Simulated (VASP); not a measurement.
OSZICAR of a VASP run on CaSe:

**OSZICAR**
```
       N       E                     dE             d eps       ncg     rms          rms(c)
DAV:   1     0.735342490687E+03    0.73534E+03   -0.39386E+04  1290   0.114E+03
DAV:   2     0.172998702851E+02   -0.71804E+03   -0.69989E+03  1339   0.333E+02
DAV:   3    -0.504483724526E+02   -0.67748E+02   -0.67386E+02  1372   0.774E+01
DAV:   4    -0.564551091162E+02   -0.60067E+01   -0.59949E+01  1900   0.241E+01
DAV:   5    -0.569848234114E+02   -0.52971E+00   -0.52962E+00  1588   0.479E+00    0.110E+01
DAV:   6    -0.547916566097E+02    0.21932E+01   -0.39695E+00  1188   0.557E+00    0.657E+00
DAV:   7    -0.542207115636E+02    0.57095E+00   -0.31013E+00  1340   0.481E+00    0.191E+00
DAV:   8    -0.542118341894E+02    0.88774E-02   -0.69668E-01  1348   0.234E+00    0.659E-01
DAV:   9    -0.542049125733E+02    0.69216E-02   -0.79895E-02  1508   0.695E-01    0.421E-01
DAV:  10    -0.542078277629E+02   -0.29152E-02   -0.13004E-02  1308   0.345E-01    0.203E-01
DAV:  11    -0.542087171266E+02   -0.88936E-03   -0.13930E-02  1203   0.276E-01    0.120E-01
DAV:  12    -0.542104159854E+02   -0.16989E-02   -0.17528E-03  1628   0.116E-01    0.713E-02
DAV:  13    -0.542127027236E+02   -0.22867E-02   -0.22343E-03  1179   0.103E-01    0.418E-02
DAV:  14    -0.542129931500E+02   -0.29043E-03   -0.17576E-04  1236   0.333E-02    0.279E-02
DAV:  15    -0.542143764142E+02   -0.13833E-02   -0.32780E-04   964   0.495E-02    0.148E-02
DAV:  16    -0.542145764736E+02   -0.20006E-03   -0.53163E-05   980   0.220E-02    0.131E-02
DAV:  17    -0.542147731643E+02   -0.19669E-03   -0.35489E-05   916   0.137E-02    0.526E-03
DAV:  18    -0.542148549939E+02   -0.81830E-04   -0.26720E-05   868   0.949E-03    0.404E-03
DAV:  19    -0.542149276795E+02   -0.72686E-04   -0.93756E-06   820   0.608E-03    0.341E-03
DAV:  20    -0.542150052752E+02   -0.77596E-04   -0.12006E-05   820   0.565E-03    0.159E-03
DAV:  21    -0.542150652517E+02   -0.59977E-04   -0.42317E-06   780   0.363E-03    0.113E-03
DAV:  22    -0.542151031106E+02   -0.37859E-04   -0.37578E-06   804   0.262E-03    0.644E-04
DAV:  23    -0.542151142884E+02   -0.11178E-04   -0.73011E-07   748   0.167E-03    0.421E-04
DAV:  24    -0.542151179598E+02   -0.36715E-05   -0.43250E-07   747   0.121E-03
   1 F= -.54215118E+02 E0= -.54215118E+02  d E =-.542151E+02
       N       E                     dE             d eps       ncg     rms          rms(c)
DAV:   1    -0.542788514525E+02   -0.63737E-01   -0.14482E+01  1026   0.176E+01    0.128E+00
DAV:   2    -0.543209193951E+02   -0.42068E-01   -0.60307E-01  1167   0.343E+00    0.547E-01
DAV:   3    -0.543200524529E+02    0.86694E-03   -0.19328E-02  1556   0.464E-01    0.278E-01
DAV:   4    -0.543202790094E+02   -0.22656E-03   -0.28597E-03  1243   0.195E-01    0.665E-02
DAV:   5    -0.543203784361E+02   -0.99427E-04   -0.45754E-04  1268   0.759E-02    0.364E-02
DAV:   6    -0.543204006179E+02   -0.22182E-04   -0.90990E-05  1500   0.239E-02    0.224E-02
DAV:   7    -0.543204542634E+02   -0.53646E-04   -0.33080E-05   916   0.190E-02    0.669E-03
DAV:   8    -0.543204887073E+02   -0.34444E-04   -0.77421E-06   788   0.820E-03    0.336E-03
DAV:   9    -0.543205361229E+02   -0.47416E-04   -0.89260E-06   794   0.561E-03    0.185E-03
DAV:  10    -0.543205717921E+02   -0.35669E-04   -0.62825E-06   804   0.409E-03    0.120E-03
DAV:  11    -0.543205928040E+02   -0.21012E-04   -0.34664E-06   780   0.316E-03    0.966E-04
DAV:  12    -0.543206030931E+02   -0.10289E-04   -0.18041E-06   764   0.217E-03    0.609E-04
DAV:  13    -0.543206055055E+02   -0.24124E-05   -0.45096E-07   745   0.148E-03
   2 F= -.54320606E+02 E0= -.54320606E+02  d E =-.105488E+00
       N       E                     dE             d eps       ncg     rms          rms(c)
DAV:   1    -0.541457261880E+02    0.17488E+00   -0.90908E+01  1026   0.437E+01    0.317E+00
DAV:   2    -0.544293237570E+02   -0.28360E+00   -0.37595E+00  1190   0.850E+00    0.139E+00
DAV:   3    -0.544296360656E+02   -0.31231E-03   -0.13135E-01  1532   0.120E+00    0.701E-01
DAV:   4    -0.544316065041E+02   -0.19704E-02   -0.18573E-02  1282   0.499E-01    0.188E-01
DAV:   5    -0.544327140270E+02   -0.11075E-02   -0.28785E-03  1580   0.177E-01    0.825E-02
DAV:   6    -0.544328952615E+02   -0.18123E-03   -0.41892E-04  1476   0.591E-02    0.501E-02
DAV:   7    -0.544332345551E+02   -0.33929E-03   -0.20835E-04  1098   0.437E-02    0.171E-02
DAV:   8    -0.544334107744E+02   -0.17622E-03   -0.47048E-05   978   0.177E-02    0.876E-03
DAV:   9    -0.544336181938E+02   -0.20742E-03   -0.52496E-05   842   0.139E-02    0.489E-03
DAV:  10    -0.544337603913E+02   -0.14220E-03   -0.37451E-05   827   0.103E-02    0.301E-03
DAV:  11    -0.544338391257E+02   -0.78734E-04   -0.18222E-05   828   0.675E-03    0.153E-03
DAV:  12    -0.544338724070E+02   -0.33281E-04   -0.69180E-06   802   0.431E-03    0.110E-03
DAV:  13    -0.544338838455E+02   -0.11439E-04   -0.27688E-06   761   0.308E-03    0.818E-04
DAV:  14    -0.544338887022E+02   -0.48566E-05   -0.17471E-06   761   0.219E-03
   3 F= -.54433889E+02 E0= -.54433889E+02  d E =-.218771E+00
       N       E                     dE             d eps       ncg     rms          rms(c)
DAV:   1    -0.544414176135E+02   -0.75338E-02   -0.50426E+00  1026   0.932E+00    0.688E-01
DAV:   2    -0.544516512718E+02   -0.10234E-01   -0.16235E-01  1199   0.174E+00    0.301E-01
DAV:   3    -0.544516434955E+02    0.77764E-05   -0.70478E-03  1603   0.244E-01    0.147E-01
DAV:   4    -0.544516640484E+02   -0.20553E-04   -0.52000E-04  1363   0.892E-02    0.465E-02
DAV:   5    -0.544516861194E+02   -0.22071E-04   -0.17221E-04  1340   0.390E-02    0.133E-02
DAV:   6    -0.544516904864E+02   -0.43670E-05   -0.24290E-05  1044   0.148E-02
   4 F= -.54451690E+02 E0= -.54451690E+02  d E =-.178018E-01
       N       E                     dE             d eps       ncg     rms          rms(c)
DAV:   1    -0.544406010686E+02    0.11085E-01   -0.96571E+00  1026   0.129E+01    0.951E-01
DAV:   2    -0.544604123126E+02   -0.19811E-01   -0.31226E-01  1192   0.242E+00    0.416E-01
DAV:   3    -0.544604134898E+02   -0.11771E-05   -0.13477E-02  1603   0.344E-01    0.205E-01
DAV:   4    -0.544604527583E+02   -0.39269E-04   -0.10120E-03  1363   0.127E-01    0.645E-02
DAV:   5    -0.544605037571E+02   -0.50999E-04   -0.34489E-04  1372   0.556E-02    0.187E-02
DAV:   6    -0.544605146364E+02   -0.10879E-04   -0.59275E-05  1260   0.212E-02    0.131E-02
DAV:   7    -0.544605254706E+02   -0.10834E-04   -0.74638E-06   724   0.112E-02    0.509E-03
DAV:   8    -0.544605366323E+02   -0.11162E-04   -0.43953E-06   772   0.734E-03    0.248E-03
DAV:   9    -0.544605449056E+02   -0.82733E-05   -0.20375E-06   745   0.519E-03
   5 F= -.54460545E+02 E0= -.54460545E+02  d E =-.266562E-01
       N       E                     dE             d eps       ncg     rms          rms(c)
DAV:   1    -0.544619319501E+02   -0.13953E-02   -0.28135E+00  1026   0.797E+00    0.558E-01
DAV:   2    -0.544702240559E+02   -0.82921E-02   -0.11166E-01  1159   0.160E+00    0.247E-01
DAV:   3    -0.544702981162E+02   -0.74060E-04   -0.35687E-03  1619   0.195E-01    0.142E-01
DAV:   4    -0.544702551386E+02    0.42978E-04   -0.43683E-04  1203   0.774E-02    0.478E-02
DAV:   5    -0.544702601204E+02   -0.49818E-05   -0.91123E-05  1044   0.289E-02
   6 F= -.54470260E+02 E0= -.54470260E+02  d E =-.971521E-02
       N       E                     dE             d eps       ncg     rms          rms(c)
DAV:   1    -0.544067710091E+02    0.63484E-01   -0.25066E+01  1026   0.238E+01    0.168E+00
DAV:   2    -0.544813760183E+02   -0.74605E-01   -0.10025E+00  1166   0.479E+00    0.742E-01
DAV:   3    -0.544823095099E+02   -0.93349E-03   -0.32981E-02  1612   0.606E-01    0.428E-01
DAV:   4    -0.544819745009E+02    0.33501E-03   -0.39665E-03  1227   0.237E-01    0.145E-01
DAV:   5    -0.544821002320E+02   -0.12573E-03   -0.83758E-04  1436   0.870E-02    0.388E-02
DAV:   6    -0.544821487315E+02   -0.48500E-04   -0.12767E-04  1316   0.333E-02    0.222E-02
DAV:   7    -0.544822508465E+02   -0.10212E-03   -0.51565E-05   947   0.236E-02    0.779E-03
DAV:   8    -0.544823570973E+02   -0.10625E-03   -0.22772E-05   827   0.123E-02    0.516E-03
DAV:   9    -0.544824617687E+02   -0.10467E-03   -0.22944E-05   812   0.103E-02    0.371E-03
DAV:  10    -0.544825301942E+02   -0.68426E-04   -0.14952E-05   820   0.704E-03    0.155E-03
DAV:  11    -0.544825621363E+02   -0.31942E-04   -0.65420E-06   788   0.446E-03    0.145E-03
DAV:  12    -0.544825720655E+02   -0.99292E-05   -0.20670E-06   753   0.281E-03
   7 F= -.54482572E+02 E0= -.54482572E+02  d E =-.220272E-01
```

Task: Which electronic solver shows in the log?

Result: It is blocked Davidson (ALGO = Normal, or the opening steps of other solvers). The INCAR had ALGO = Normal.

Task: Can the final energy be trusted as converged?

Result: The calculation finished and met its thresholds. It stopped with EDIFF = 1E-5, NELM = 100, NSW = 50 and EDIFFG = -0.03 after 7 ionic steps (PBE GGA, plane waves, VASP's PBE PAW potentials (set 64)).

The cell is a thin slab with vacuum, built from CaSe (rock salt): (110) face.
